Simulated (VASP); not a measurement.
All values below come from LDA (Ceperley-Alder, Perdew-Zunger), VASP's LDA PAW potentials (set 64) (plane waves; VASP).

VASP ran on this input.

### KPOINTS
```
Automatic
0
Gamma
7 7 4
0 0 0
```

**INCAR**
```
SYSTEM = CdI2
PREC = Accurate; ENCUT = 500; LREAL = .FALSE.
LASPH = .TRUE.
EDIFF = 1E-6; NELM = 100; ALGO = Normal
LMAXMIX = 4
ISMEAR = 0; SIGMA = 0.05
IBRION = 2; NSW = 40; ISIF = 3
EDIFFG = -0.02; PSTRESS = 450
LWAVE = .FALSE.; LCHARG = .FALSE.
```

File POSCAR:
```
CdI2
1
    1.7944292307    -3.1080500654     0.0000000000
    1.7944292307     3.1080500654     0.0000000000
    0.0000000000     0.0000000000     6.0281951709
Cd I
1 2
Direct
  0.0000000000   0.0000000000   0.0000000000
  0.3333330000   0.6666670000   0.2936632669
  0.6666670000   0.3333330000   0.7063367331
```

POTCAR, in this order: Cd I (LDA.64 set). Program: vasp_std.

Energy and stress use the plane-wave basis of the starting cell. Unless said otherwise, spin-orbit coupling is left out, though it shifts the bands of the heavy elements here.

Estimate the energy per atom (σ→0), volume per atom, band gap (on the k-mesh).

```
Quantity                                                     Value
------------------------  ----------------------------------------
energy per atom (σ→0)                               -1.244 eV/atom
band gap (on the k-mesh)  none (metal, semimetal or under 0.01 eV)
volume per atom                                      20.39 Å³/atom
```

**OSZICAR**
```
...
  15 F= 0.13447978E+02 E0= 0.13448435E+02  d E =-.342544E-04
       N       E                     dE             d eps       ncg     rms          rms(c)
DAV:   1    -0.373246436150E+01    0.61124E-02   -0.63182E-03  1079   0.660E-01    0.732E-02
DAV:   2    -0.373239231750E+01    0.72044E-04   -0.14873E-04  1066   0.171E-01    0.489E-02
DAV:   3    -0.373236778410E+01    0.24533E-04   -0.20632E-05  1158   0.415E-02    0.264E-02
DAV:   4    -0.373236080852E+01    0.69756E-05   -0.89459E-06  1056   0.275E-02    0.410E-03
DAV:   5    -0.373236073979E+01    0.68726E-07   -0.85666E-07   493   0.110E-02
  16 F= 0.13447963E+02 E0= 0.13448413E+02  d E =-.154390E-04
```

The compound is CdI2 in the 1T layered structure. This run relaxes it under an external pressure of 45 GPa. Symmetry was kept, so distortions that lower it aren't found. The k-mesh is coarse (spacing up to 0.30 per Å, 2π included), so the numbers may not be converged in it.
